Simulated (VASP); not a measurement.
These are PBE GGA, VASP's PBE PAW potentials (set 64) (plane waves; VASP) values and carry that method's errors.

The input files of a VASP run:

POSCAR:
```
In
1
   -1.6016740000     1.6498110000     2.5023430000
    1.6016740000    -1.6498110000     2.5023430000
    1.6016740000     1.6498110000    -2.5023430000
In
1
Direct
  0.0000000000   0.0000000000   0.0000000000
```

### INCAR
```
ALGO = Normal
EDIFF = 1E-6
ENCUT = 800
GGA = PE
ISIF = 2
ISMEAR = 1
LASPH = .TRUE.
LCHARG = .FALSE.
LMAXMIX = 4
LREAL = .FALSE.
LWAVE = .FALSE.
NELM = 100
PREC = Accurate
SIGMA = 0.1
SYSTEM = In
```

**KPOINTS**
```
Automatic mesh
0
Gamma
14 14 14
0 0 0
```

POTCAR, in this order: In_d (PBE.64 set). Program: vasp_std.

The run wrote:

**OSZICAR**
```
       N       E                     dE             d eps       ncg     rms          rms(c)
DAV:   1     0.814814746053E+02    0.81481E+02   -0.83209E+03  8568   0.220E+03
DAV:   2     0.664010033239E+00   -0.80817E+02   -0.79612E+02  8674   0.330E+02
DAV:   3    -0.250954279377E+01   -0.31736E+01   -0.31496E+01  9814   0.711E+01
DAV:   4    -0.257969065451E+01   -0.70148E-01   -0.70118E-01 10634   0.108E+01
DAV:   5    -0.258274262057E+01   -0.30520E-02   -0.30518E-02 10448   0.192E+00    0.225E+00
DAV:   6    -0.256035943945E+01    0.22383E-01   -0.43864E-02  9938   0.461E+00    0.111E+00
DAV:   7    -0.255602231808E+01    0.43371E-02   -0.14072E-02 10056   0.244E+00    0.252E-01
DAV:   8    -0.255576655453E+01    0.25576E-03   -0.83461E-04 10558   0.576E-01    0.332E-02
DAV:   9    -0.255577127728E+01   -0.47228E-05   -0.14775E-05 11342   0.592E-02    0.132E-02
DAV:  10    -0.255577244296E+01   -0.11657E-05   -0.14500E-06  7622   0.161E-02    0.231E-03
DAV:  11    -0.255577240340E+01    0.39556E-07   -0.17564E-07  4780   0.780E-03
   1 F= -.25557724E+01 E0= -.25557478E+01  d E =-.737723E-04
```

File OUTCAR:
```
------------------------ aborting loop because EDIFF is reached ----------------------------------------
  FORCE on cell =-STRESS in cart. coord.  units (eV):
  Direction    XX          YY          ZZ          XY          YZ          ZX
  --------------------------------------------------------------------------------------
  Total        0.3480927      0.1960256      0.1793947      0.0000000      0.0000000      0.0000000
  in kB       21.0858119     11.8743079     10.8668813      0.0000000      0.0000000      0.0000000
  external PRESSURE =      14.6090004 kB  Pullay stress =       0.0000000 kB
  volume of cell :       26.45
      direct lattice vectors                 reciprocal lattice vectors
    -1.601674000  1.649811000  2.502343000     0.000000000  0.303065018  0.199812736
     1.601674000 -1.649811000  2.502343000     0.312173389  0.000000000  0.199812736
     1.601674000  1.649811000 -2.502343000     0.312173389  0.303065018  0.000000000
 POSITION                                       TOTAL-FORCE (eV/Angst)
 -----------------------------------------------------------------------------------
      0.00000      0.00000      0.00000        -0.000000      0.000000      0.000000
 -----------------------------------------------------------------------------------
    total drift:                                0.000000      0.000000     -0.000000
  FREE ENERGIE OF THE ION-ELECTRON SYSTEM (eV)
  ---------------------------------------------------
  free  energy   TOTEN  =        -2.5557724034 eV

  energy  without entropy=       -2.5556986311  energy(sigma->0) =       -2.55574781
```
(Selected blocks of OUTCAR.)

The crystal is In in a distorted form of its bct structure: the two in-plane axes differ in length by 3%, which makes the cell body-centred orthorhombic (Immm). The cell was not relaxed at this level. The run is one of a series of settings (ENCUT = 800 against the base run), some of them coarse on purpose.
